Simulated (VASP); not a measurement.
Calculation: SCAN meta-GGA, VASP's PBE PAW potentials (set 64) (plane waves; VASP).

VASP input:

INCAR:
```
! general
SYSTEM   =  RuO2
PREC     =  Accurate
ENCUT    =  520
LREAL    =  F   ! projection in real space or not
LASPH    =  T

! electronic loop
EDIFF    =  1E-6
NELM     =  100
ALGO     =  Normal
LMAXMIX  =  4   ! l cut-off of mixed one-centre charges
LMIXTAU  =  T

! smearing
ISMEAR   =  1
SIGMA    =  0.1

! functional
METAGGA  =  SCAN

! ions
IBRION   =  2   ! conjugate gradients
NSW      =  60
ISIF     =  3   ! ions, shape and volume
EDIFFG   =  -0.02

! output
LWAVE    =  F
LCHARG   =  F
```

### POSCAR
```
RuO2
1
    4.4695091035     0.0000000000     0.0000000000
    0.0000000000     4.4695091035     0.0000000000
    0.0000000000     0.0000000000     3.0914000438
Ru O
2 4
Direct
  0.0000000000   0.0000000000   0.0000000000
  0.5000000000   0.5000000000   0.5000000000
  0.3061413838   0.3061413838   0.0000000000
  0.8061413838   0.1938586162   0.5000000000
  0.1938586162   0.8061413838   0.5000000000
  0.6938586162   0.6938586162   0.0000000000
```

### KPOINTS
```
K-points
0
gamma
  6 6 9
0 0 0
```

POTCAR, in this order: Ru_pv O (PBE.64 set). Program: vasp_std.

### Question
Estimate the energy per atom (σ→0), volume per atom, band gap (on the k-mesh).

### Answer

* **energy per atom (σ→0)**: -16.975 eV/atom
* **band gap (on the k-mesh)**: none (metal, semimetal or under 0.01 eV)
* **volume per atom**: 10.38 Å³/atom

**OSZICAR**
```
...
DAV:   2    -0.101852022506E+03    0.71210E-03   -0.36165E-03  3506   0.519E-01    0.109E-01
DAV:   3    -0.101851995732E+03    0.26774E-04   -0.42779E-04  3683   0.152E-01    0.612E-02
DAV:   4    -0.101851971859E+03    0.23872E-04   -0.98262E-05  3275   0.916E-02    0.304E-02
DAV:   5    -0.101851946548E+03    0.25311E-04   -0.14519E-05  3977   0.316E-02    0.140E-02
DAV:   6    -0.101851937162E+03    0.93859E-05   -0.10210E-05  3212   0.326E-02    0.648E-03
DAV:   7    -0.101851934107E+03    0.30548E-05   -0.61393E-06  3212   0.271E-02    0.492E-03
DAV:   8    -0.101851933324E+03    0.78275E-06   -0.12829E-06  1634   0.127E-02
   6 F= -.10185193E+03 E0= -.10185126E+03  d E =-.465409E-03
```

The compound is RuO2 in the rutile structure. This run relaxes it. Symmetry was kept, so distortions that lower it aren't found. The start is the result of an earlier pass.
